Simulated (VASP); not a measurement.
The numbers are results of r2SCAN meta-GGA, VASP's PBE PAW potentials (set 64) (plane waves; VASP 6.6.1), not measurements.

The input files of a VASP run:

**INCAR**
```
! general
SYSTEM   =  PtS2
PREC     =  Accurate
ENCUT    =  480   ! plane-wave cut-off (eV)
LREAL    =  .FALSE.
LASPH    =  .TRUE.   ! aspherical one-centre terms

! electronic loop
EDIFF    =  1E-7   ! SCF stop (eV)
NELM     =  100   ! most electronic steps
ALGO     =  Normal   ! blocked Davidson
LMAXMIX  =  6   ! l cut-off of mixed one-centre charges
LMIXTAU  =  .TRUE.

! smearing
ISMEAR   =  0   ! Gaussian
SIGMA    =  0.05   ! width (eV)

! functional
METAGGA  =  R2SCAN

! ions
ISIF     =  2

! output
LWAVE    =  .FALSE.
LCHARG   =  .FALSE.
```

POSCAR:
```
PtS2
1
    1.7730151855    -3.0709524546     0.0000000000
    1.7730151855     3.0709524546     0.0000000000
    0.0000000000     0.0000000000     5.6037654660
Pt S
1 2
Direct
  0.0000000000   0.0000000000   0.0000000000
  0.3333330000   0.6666670000   0.2202038716
  0.6666670000   0.3333330000   0.7797961284
```

File KPOINTS:
```
Automatic mesh
0
Gamma
8 8 4
0 0 0
```

POTCAR, in this order: Pt S (PBE.64 set). Program: vasp_std.

Question: Estimate the energy per atom (σ→0).

Answer: 
The energy per atom (σ→0) is -22.958 eV/atom.

OSZICAR:
```
...
DAV:  11    -0.688609849456E+02    0.11899E-01   -0.86657E-03  1078   0.109E+00    0.253E-01
DAV:  12    -0.688733110229E+02   -0.12326E-01   -0.48342E-03  1064   0.788E-01    0.630E-02
DAV:  13    -0.688736400147E+02   -0.32899E-03   -0.51533E-04  1330   0.273E-01    0.370E-02
DAV:  14    -0.688733837530E+02    0.25626E-03   -0.23775E-04  1127   0.191E-01    0.296E-02
DAV:  15    -0.688737271678E+02   -0.34341E-03   -0.18637E-04  1085   0.152E-01    0.497E-03
DAV:  16    -0.688737248538E+02    0.23140E-05   -0.78168E-06  1456   0.314E-02    0.444E-03
DAV:  17    -0.688737247731E+02    0.80697E-07   -0.11453E-07  1009   0.325E-03
   1 F= -.68873725E+02 E0= -.68873725E+02  d E =-.403231E-16
```

The compound is PtS2 in the 1T layered structure. It was relaxed first, which changed the volume by +12 % from the starting cell. Nearly all of this is along c (5.04 to 5.60 Å): no dispersion correction was used, so the layers are bound too weakly and their spacing isn't reliable.
